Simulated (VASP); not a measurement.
Computed with LDA (Ceperley-Alder, Perdew-Zunger), VASP's LDA PAW potentials (set 64) (plane waves; VASP 6.6.1).

VASP ran on this input.

### POSCAR
```
HgTe
1
    6.2385261274     0.0000000000     0.0000000000
    0.0000000000     4.4280498388     0.0000000000
    0.0000000000     0.0000000000     4.7002227678
Hg Te
2 2
Direct
  0.0072324242   0.0000000000   0.0000000000
  0.5072324242   0.5000000000   0.5000000000
  0.2427675758   0.0000000000   0.5000000000
  0.7427675758   0.5000000000   0.0000000000
```

**KPOINTS**
```
Automatic mesh
0
Gamma
5 7 7
0 0 0
```

**INCAR**
```
# general
SYSTEM              = HgTe
PREC                = Accurate
ENCUT               = 500   # plane-wave cut-off (eV)
LREAL               = .FALSE.   # projection in real space or not
LASPH               = .TRUE.

# electronic loop
EDIFF               = 1E-6
NELM                = 100
ALGO                = Normal
LMAXMIX             = 6

# smearing
ISMEAR              = 1   # Methfessel-Paxton
SIGMA               = 0.1   # width (eV)

# ions
IBRION              = 2   # conjugate gradients
NSW                 = 30   # most ionic steps
ISIF                = 3
EDIFFG              = -0.01   # ionic stop

# output
LWAVE               = .FALSE.
LCHARG              = .FALSE.

# other
LATTICE_CONSTRAINTS = .FALSE. .FALSE. .TRUE.
```

POTCAR, in this order: Hg Te (LDA.64 set). Program: vasp_std.

What VASP printed:

File OSZICAR:
```
       N       E                     dE             d eps       ncg     rms          rms(c)
DAV:   1     0.238928370961E+03    0.23893E+03   -0.15807E+04  2112   0.139E+03
DAV:   2     0.211340226194E+01   -0.23681E+03   -0.23035E+03  2346   0.322E+02
DAV:   3    -0.103284208300E+02   -0.12442E+02   -0.12366E+02  2520   0.734E+01
DAV:   4    -0.104923545020E+02   -0.16393E+00   -0.16385E+00  2646   0.790E+00
DAV:   5    -0.104940473096E+02   -0.16928E-02   -0.16927E-02  2586   0.807E-01    0.122E+01
DAV:   6    -0.100477606464E+02    0.44629E+00   -0.11983E+00  2268   0.131E+01    0.913E+00
DAV:   7    -0.100264803680E+02    0.21280E-01   -0.41548E-01  2226   0.400E+00    0.276E+00
DAV:   8    -0.100178928957E+02    0.85875E-02   -0.59114E-02  2244   0.266E+00    0.101E+00
DAV:   9    -0.100178079079E+02    0.84988E-04   -0.47696E-03  2418   0.691E-01    0.314E-01
DAV:  10    -0.100176504701E+02    0.15744E-03   -0.62361E-04  2418   0.244E-01    0.550E-02
DAV:  11    -0.100176509358E+02   -0.46578E-06   -0.22091E-04  2196   0.130E-01    0.517E-02
DAV:  12    -0.100176480008E+02    0.29351E-05   -0.13215E-05  2424   0.347E-02    0.397E-02
DAV:  13    -0.100176464162E+02    0.15846E-05   -0.75969E-06  2202   0.165E-02    0.179E-02
DAV:  14    -0.100176462836E+02    0.13256E-06   -0.14771E-06  1164   0.118E-02
   1 F= -.10017646E+02 E0= -.10017579E+02  d E =-.100176E+02
```

**OUTCAR**
```
------------------------ aborting loop because EDIFF is reached ----------------------------------------
  FORCE on cell =-STRESS in cart. coord.  units (eV):
  Direction    XX          YY          ZZ          XY          YZ          ZX
  --------------------------------------------------------------------------------------
  Total        1.4709420      2.1548998      0.0236893      0.0000000      0.0000000      0.0000000
  in kB       18.1506921     26.5903907      0.2923141      0.0000000      0.0000000      0.0000000
  external PRESSURE =      15.0111323 kB  Pullay stress =       0.0000000 kB
  volume of cell :      129.84
      direct lattice vectors                 reciprocal lattice vectors
     6.238526127  0.000000000  0.000000000     0.160294271  0.000000000  0.000000000
     0.000000000  4.428049839  0.000000000     0.000000000  0.225833050  0.000000000
     0.000000000  0.000000000  4.700222768     0.000000000  0.000000000  0.212755873
 POSITION                                       TOTAL-FORCE (eV/Angst)
 -----------------------------------------------------------------------------------
      0.04512      0.00000      0.00000         0.001855     -0.000000     -0.000000
      3.16438      2.21402      2.35011         0.001855      0.000000     -0.000000
      1.51451      0.00000      2.35011        -0.001855     -0.000000      0.000000
      4.63377      2.21402      0.00000        -0.001855     -0.000000      0.000000
 -----------------------------------------------------------------------------------
    total drift:                               -0.000225     -0.000000     -0.000000
  FREE ENERGIE OF THE ION-ELECTRON SYSTEM (eV)
  ---------------------------------------------------
  free  energy   TOTEN  =       -10.0176462836 eV

  energy  without entropy=      -10.0174440186  energy(sigma->0) =      -10.01757886

 reached required accuracy - stopping structural energy minimisation
```
(Selected blocks of OUTCAR.)

OUTCAR:
```
 val. band max:        3.3920591384   @ k =   0.0000   0.0000   0.0000

 cond. band min:       3.4235548711   @ k =   0.0000   0.0000   0.0000


 Fermi energy:         3.4118519685

 k-point     1 :       0.0000    0.0000    0.0000
  band No.  band energies     occupation
      1      -8.9881      2.00000
      2      -8.1360      2.00000
      3      -4.2980      2.00000
      4      -4.2647      2.00000
      5      -4.2353      2.00000
      6      -4.1066      2.00000
      7      -3.8955      2.00000
      8      -3.8891      2.00000
      9      -3.7045      2.00000
     10      -3.6810      2.00000
     11      -3.6265      2.00000
     12      -3.1667      2.00000
     13      -2.2442      2.00000
     14       0.5151      2.00000
     15       1.0563      2.00000
     16       2.5015      2.00000
     17       3.1432      2.00096
     18       3.3921      1.32783
     19       3.4236      0.80342
     20       4.6606     -0.00000
     21       5.7573      0.00000
     22       7.2044      0.00000

 k-point     2 :       0.2000    0.0000    0.0000
  band No.  band energies     occupation
      1      -8.9137      2.00000
      2      -8.2240      2.00000
      3      -4.2668      2.00000
      4      -4.2629      2.00000
      5      -4.2088      2.00000
      6      -4.1186      2.00000
      7      -3.9384      2.00000
      8      -3.9354      2.00000
      9      -3.6971      2.00000
     10      -3.6921      2.00000
     11      -3.6341      2.00000
     12      -3.4547      2.00000
     13      -1.6744      2.00000
     14       0.7096      2.00000
     15       1.2369      2.00000
     16       1.6314      2.00000
     17       2.7694      2.00000
     18       3.1090      2.00016
     19       4.2448     -0.00000
     20       4.7291     -0.00000
     21       5.9083      0.00000
     22       6.8634      0.00000

 k-point     3 :       0.4000    0.0000    0.0000
  band No.  band energies     occupation
      1      -8.7119      2.00000
...
```

Unless said otherwise, spin-orbit coupling is left out, though it shifts the bands of the heavy elements here.

The compound is HgTe, in the zinc blende structure before straining. This periodic bulk cell, without vacuum, stands for a (110) film held at a nominal in-plane strain of -3 % along both the first and second axes, with the third axis free to relax. The strain makes the cell orthorhombic.
